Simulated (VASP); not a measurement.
# BeCdO2 (R-3m) in VASP: a series of runs

One crystal, BeCdO2, is run at these levels: PBE; tasks: relaxation of cell and atoms.

Program: VASP 6.6.1. These are calculated values, not measurements. Logs are shortened: lines on timing, memory, paths and dates and some standing lists are left out, and cuts for length are marked.

## 1. The structure

It takes space group R-3m (No. 166, trigonal). The conventional cell has a = 3.000 Å, b = 3.000 Å, c = 18.353 Å, α = 90.00°, β = 90.00°, γ = 120.00°. Be (site symmetry -3m) is surrounded by 6 O at 2.01 Å. Cd (site symmetry -3m) is surrounded by 2 O at 2.04 Å. O (site symmetry 3m) is surrounded by 3 Be at 2.01 Å and 1 Cd at 2.04 Å.

The cell was built by a generator and needn't be a form met in nature.

## 2. Relaxation of cell and atoms, PBE

INCAR reads:

```
SYSTEM = BeCdO2
PREC = Normal
ENCUT = 520
EDIFF = 1E-4
ISMEAR = 0
SIGMA = 0.15
LREAL = .FALSE.
LASPH = .TRUE.
NELM = 60
ALGO = Fast
ISIF = 3
LWAVE = .FALSE.
LCHARG = .FALSE.
GGA = PE
IBRION = 2
NSW = 24
EDIFFG = -0.08
KPAR = 4
```

KPOINTS reads:

```
regular mesh
0
G
  6 6 6
  0 0 0
```

POSCAR reads:

```
BeCdO2
1.0
    1.5001847200      0.8661320500      6.1176939500
   -1.5001847200      0.8661320500      6.1176939500
    0.0000000000     -1.7322641000      6.1176939500
Be Cd O
1 1 2
Direct
    0.5000000000      0.5000000000      0.5000000000
    0.0000000000      0.0000000000      0.0000000000
    0.1112000000      0.1112000000      0.1112000000
    0.8888000000      0.8888000000      0.8888000000
```

Potentials or basis: VASP PAW PBE potentials, release 64 (Be, Cd, O).

Run with:

```bash
cat potpaw_PBE.64/Be/POTCAR potpaw_PBE.64/Cd/POTCAR potpaw_PBE.64/O/POTCAR > POTCAR
mpirun -np 4 vasp_std > vasp.out
```

OUTCAR:

```text
SYSTEM = BeCdO2
   PREC = Normal
   ENCUT = 520
   EDIFF = 1E-4
   ISMEAR = 0
   LREAL = .FALSE.
   LASPH = .TRUE.
   NELM = 60
   ISIF = 3
   GGA = PE
   IBRION = 2
   NSW = 24
   EDIFFG = -0.08

 ion  position               nearest neighbor table
   1  0.500  0.500  0.500-   3 2.01   4 2.01   3 2.01   3 2.01   4 2.01   4 2.01
   2  0.000  0.000  0.000-   3 2.04   4 2.04
   3  0.111  0.111  0.111-   1 2.01   1 2.01   1 2.01   2 2.04
   4  0.889  0.889  0.889-   1 2.01   1 2.01   1 2.01   2 2.04

  LATTYP: Found a trigonal (rhomboedric) cell.
 ALAT       =     6.3582165886
 COS(alpha) =     0.8886606109

  Lattice vectors:

 A1 = (   1.5001847200,   0.8661320500,   6.1176939500)
 A2 = (  -1.5001847200,   0.8661320500,   6.1176939500)
 A3 = (   0.0000000000,  -1.7322641000,   6.1176939500)

Analysis of symmetry for initial positions (statically):
=====================================================================
 Subroutine PRICEL returns:
 Original cell was already a primitive cell.

 Routine SETGRP: Setting up the symmetry group for a
 trigonal (rhombohedral) supercell.

 Subroutine GETGRP returns: Found 12 space group operations
 (whereof 12 operations were pure point group operations)
 out of a pool of 12 trial point group operations.

The static configuration has the point symmetry D_3d.

Analysis of symmetry for dynamics (positions and initial velocities):
=====================================================================
 Subroutine PRICEL returns:
 Original cell was already a primitive cell.

 Routine SETGRP: Setting up the symmetry group for a
 trigonal (rhombohedral) supercell.

 Subroutine GETGRP returns: Found 12 space group operations
 (whereof 12 operations were pure point group operations)
 out of a pool of 12 trial point group operations.

The dynamic configuration has the point symmetry D_3d.

 Subroutine INISYM returns: Found 12 space group operations
 (whereof 12 operations are pure point group operations),
 and found     1 'primitive' translations

----------------------------------------------------------------------------------------

                                     Primitive cell

  volume of cell :      47.6944

  direct lattice vectors                    reciprocal lattice vectors
     1.500184720  0.866132050  6.117693950     0.333292289  0.192426393  0.054486762
    -1.500184720  0.866132050  6.117693950    -0.333292289  0.192426393  0.054486762
     0.000000000 -1.732264100  6.117693950     0.000000000 -0.384852787  0.054486762

  length of vectors
     6.358216589  6.358216589  6.358216588     0.388690718  0.388690718  0.388690719

  position of ions in fractional coordinates (direct lattice)
     0.500000000  0.500000000  0.500000000
     0.000000000  0.000000000  0.000000000
     0.111200000  0.111200000  0.111200000
     0.888800000  0.888800000  0.888800000

  ion indices of the primitive-cell ions
   primitive index   ion index
                 1           1
                 2           2
                 3           3
                 4           4

----------------------------------------------------------------------------------------

 KPOINTS: regular mesh

Automatic generation of k-mesh.
 Grid dimensions read from file:
 generate k-points for:    6    6    6

 Generating k-lattice:

  Cartesian coordinates                     Fractional coordinates (reciprocal lattice)
     0.055548715  0.032071066  0.009081127     0.166666667  0.000000000  0.000000000
    -0.055548715  0.032071066  0.009081127     0.000000000  0.166666667  0.000000000
     0.000000000 -0.064142131  0.009081127     0.000000000  0.000000000  0.166666667

  Length of vectors
     0.064781786  0.064781786  0.064781786

  Shift w.r.t. Gamma in fractional coordinates (k-lattice)
     0.000000000  0.000000000  0.000000000

 Subroutine IBZKPT returns following result:
 ===========================================

 Found     32 irreducible k-points:

 Following reciprocal coordinates:
            Coordinates               Weight
  0.000000  0.000000  0.000000      1.000000
  0.166667  0.000000  0.000000      6.000000
  0.333333  0.000000  0.000000      6.000000
  0.500000  0.000000  0.000000      3.000000
  0.166667  0.166667  0.000000      6.000000
  0.333333  0.166667  0.000000     12.000000
[... 16 lines left out ...]
  0.500000  0.500000  0.166667      6.000000
 -0.333333  0.500000  0.166667     12.000000
 [... further k-points ...]
   k-points           NKPTS =     32   k-points in BZ     NKDIM =     32   number of bands    NBANDS=     17
   number of dos      NEDOS =    301   number of ions     NIONS =      4
   total plane-waves  NPLWV =  46656
   dimension x,y,z NGX =    36 NGY =   36 NGZ =   36
   dimension x,y,z NGXF=    72 NGYF=   72 NGZF=   72
   ions per type =               1   1   2
   NGX,Y,Z   is equivalent  to a cutoff of   9.41,  9.41,  9.41 a.u.
   NGXF,Y,Z  is equivalent  to a cutoff of  18.83, 18.83, 18.83 a.u.
 SYSTEM =  BeCdO2
   PREC   = normal    normal or accurate (medium, high low for compatibility)
   ISTART =      0    job   : 0-new  1-cont  2-samecut
   ICHARG =      2    charge: 1-file 2-atom 10-const
   ISPIN  =      1    spin polarized calculation?
   LNONCOLLINEAR =      F non collinear calculations
   LSORBIT =      F    spin-orbit coupling
   LASPH  =      T    aspherical Exc in radial PAW
   ENCUT  =  520.0 eV  38.22 Ry    6.18 a.u.  11.82 11.82 11.82*2*pi/ulx,y,z
   NELM   =     60;   NELMIN=  2; NELMDL= -5     # of ELM steps
   EDIFF  = 0.1E-03   stopping-criterion for ELM
   LREAL  =      F    real-space projection
   EDIFFG = -.8E-01   stopping-criterion for IOM
   NSW    =     24    number of steps for IOM
   IBRION =      2    ionic relax: 0-MD 1-quasi-New 2-CG
   NFREE  =      1    steps in history (QN), initial steepest desc. (CG)
   ISIF   =      3    stress and relaxation
   ISYM   =      2    0-nonsym 1-usesym 2-fastsym
   POTIM  = 0.5000    time-step for ionic-motion
   TEBEG  =    0.0;   TEEND  =   0.0 temperature during run
   PSTRESS=    0.0 pullay stress
   NELECT =      26.0000    total number of electrons
   NUPDOWN=      -1.0000    fix difference up-down
   EMIN   =  10.00;   EMAX   =-10.00  energy-range for DOS
   EFERMI =   0.00;   METHOD = LEGACY
   ISMEAR =     0;   SIGMA  =   0.15  broadening in eV -4-tet -1-fermi 0-gaus
   EFERMI_NEDOS =   21; number of points for ismear=-14 and -15
   IALGO  =     68    algorithm
   IMIX   =      4    mixing-type and parameters
     AMIX     =   0.40;   BMIX     =  1.00
     AMIX_MAG =   1.60;   BMIX_MAG =  1.00
  volume/ion in A,a.u.               =      11.92        80.46
  Fermi-wavevector in a.u.,A,eV,Ry     =   1.337345  2.527215 24.333892  1.788491
  Thomas-Fermi vector in A             =   2.465901
   LORBIT       =      0    0 simple, 1 ext, 2 COOP (PROOUT), +10 PAW based schemes
   GGA     = PE    functional components
   LHFCALC =     F    Hartree Fock is set to
   AEXX    =    0.0000 exact exchange contribution
   IVDW    =     0    specifies the selected vdW correction
   LEPSILON=     F    determine dielectric tensor
   LRPA    =     F    only Hartree local field effects (RPA)
 conjugate gradient relaxation of ions
 non-spin polarized calculation
 RMM-DIIS sequential band-by-band and
 Gauss-broadening in eV      SIGMA  =   0.15
  energy-cutoff  :      520.00
  volume of cell :       47.69
 maximum number of plane-waves:      1318
   NGX = 23   NGY = 23   NGZ = 23

--------------------------------------- Ionic step        1  -------------------------------------------

 number of electron      25.9999994 magnetization

 Free energy of the ion-electron system (eV)
  ---------------------------------------------------
  ext. energy  EPLUGINS =         0.00000000
  ---------------------------------------------------
  free energy    TOTEN  =       -18.77140451 eV

  energy without entropy =      -18.77077208  energy(sigma->0) =      -18.77108829

------------------------ aborting loop because EDIFF is reached ----------------------------------------

  FORCE on cell =-STRESS in cart. coord.  units (eV):
  Direction    XX          YY          ZZ          XY          YZ          ZX
  --------------------------------------------------------------------------------------
  -------------------------------------------------------------------------------------
  Total       -2.1785506     -2.1785506     -5.7318738      0.0000000     -0.0000000      0.0000000
  in kB      -73.1830320    -73.1830317   -192.5481523      0.0000000     -0.0000000      0.0000000
  external PRESSURE =    -112.9714053 kB  Pullay stress =       0.0000000 kB
[... 23 lines left out ...]
  energy  without entropy=      -18.7707720763  energy(sigma->0) =      -18.77108829

--------------------------------------- Ionic step        2  -------------------------------------------

 number of electron      25.9999990 magnetization

 E-fermi :   3.4777     XC(G=0): -11.3026

 val. band max:        2.8089363164   @ k =   0.3333   0.3333   0.1667
 cond. band min:       4.1529241703   @ k =   0.0000   0.0000   0.0000
 fundamental gap:      1.3439878539
 Fermi energy:         3.4776909994

 k-point     1 :       0.0000    0.0000    0.0000
  band No.  band energies     occupation
      1     -15.6386      2.00000
      2     -13.7491      2.00000
      3      -6.7638      2.00000
      4      -5.9342      2.00000
      5      -5.9342      2.00000
      6      -5.1282      2.00000
[... 9 lines left out ...]
     16      12.2329      0.00000
     17      15.1880      0.00000
[... 571 lines left out ...]
  energy  without entropy=      -19.0308598131  energy(sigma->0) =      -19.03090795

--------------------------------------- Ionic step        5  -------------------------------------------

 number of electron      26.0000005 magnetization

 Free energy of the ion-electron system (eV)
  ---------------------------------------------------
  ext. energy  EPLUGINS =         0.00000000
  ---------------------------------------------------
  free energy    TOTEN  =       -19.04702714 eV

  energy without entropy =      -19.04702095  energy(sigma->0) =      -19.04702404

 E-fermi :   3.0691     XC(G=0): -11.2106

 val. band max:        2.6654634216   @ k =   0.3333   0.3333   0.1667
 cond. band min:       3.4027101202   @ k =   0.0000   0.0000   0.0000
 fundamental gap:      0.7372466986
 Fermi energy:         3.0691077001

 k-point     1 :       0.0000    0.0000    0.0000
  band No.  band energies     occupation
      1     -15.6260      2.00000
      2     -13.7730      2.00000
      3      -6.8689      2.00000
      4      -6.1806      2.00000
      5      -6.1806      2.00000
      6      -5.2877      2.00000
[... 9 lines left out ...]
     16      11.9464      0.00000
     17      13.4109      0.00000
[... 491 lines left out ...]
  FREE ENERGIE OF THE ION-ELECTRON SYSTEM (eV)
  ---------------------------------------------------
  free  energy   TOTEN  =       -19.0470271402 eV

  energy  without entropy=      -19.0470209461  energy(sigma->0) =      -19.04702404

 reached required accuracy - stopping structural energy minimisation
```

It took 55 s on 4 MPI ranks of Intel Xeon Platinum 8488C (Sapphire Rapids), shared host; peak memory 0.23 GiB.

What came out:

* Free energy: -19.0470 eV
* Relaxed volume: 10.74 Å³/atom
* Relaxed cell: a = 6.064 Å, b = 6.064 Å, c = 6.064 Å, α = 27.84°, β = 27.84°, γ = 27.84°
* Space group after relaxing (to 0.05 Å): R-3m (No. 166)
* Energy gained by relaxing: 68.9 meV/atom
* Ionic steps: 5
* Pressure after relaxing: 0.4 GPa
* Largest force after relaxing: 0.025 eV/Å
* Band gap on the k mesh: 0.74 eV, indirect (least direct gap 1.12 eV)

Forces on the atoms (eV/Å):
```
Be   0.000  0.000  0.000
Cd   0.000  0.000  0.000
O    0.000  0.000 -0.025
O    0.000  0.000  0.025
```

Step by step:
```tsv
step	energy change (eV)	largest force (eV/Å)	pressure (GPa)	volume (Å³)
1	0.0000	0.9732	-11.30	47.69
2	-0.1908	1.1239	6.53	42.09
3	-0.2281	1.0702	0.71	43.58
4	-0.2596	0.5605	0.82	42.59
5	-0.2756	0.0254	0.37	42.96
```

Final structure:
```
Be Cd O
1.0
     1.45901    0.84236    5.82560
    -1.45901    0.84236    5.82560
     0.00000   -1.68472    5.82560
Be Cd O
1 1 2
Cartesian
  0.0000 0.0000 8.7384
  0.0000 0.0000 0.0000
  0.0000 0.0000 2.0129
  0.0000 0.0000 15.4639
```

Levels at points of the mesh, in eV from the valence-band top:
| k point | band 11 | band 12 | band 13 | band 14 | band 15 | band 16 |
| --- | --- | --- | --- | --- | --- | --- |
| (0.00, 0.00, 0.00) | -0.56 | -0.38 | -0.38 | 0.74 | 6.21 | 9.28 |
| (0.50, 0.00, 0.00) | -1.62 | -1.56 | -0.39 | 1.12 | 4.95 | 9.91 |
| (0.50, 0.50, 0.00) | -2.30 | -1.31 | -0.08 | 1.41 | 5.64 | 9.15 |
| (0.50, 0.50, 0.50) | -0.77 | -0.17 | -0.17 | 2.78 | 5.24 | 8.23 |

Caveat: the relaxation stopped at a loose force limit of 0.08 eV/Å, so its end isn't a converged minimum. A k mesh can miss the band edges.

[end of part 1 of 2]
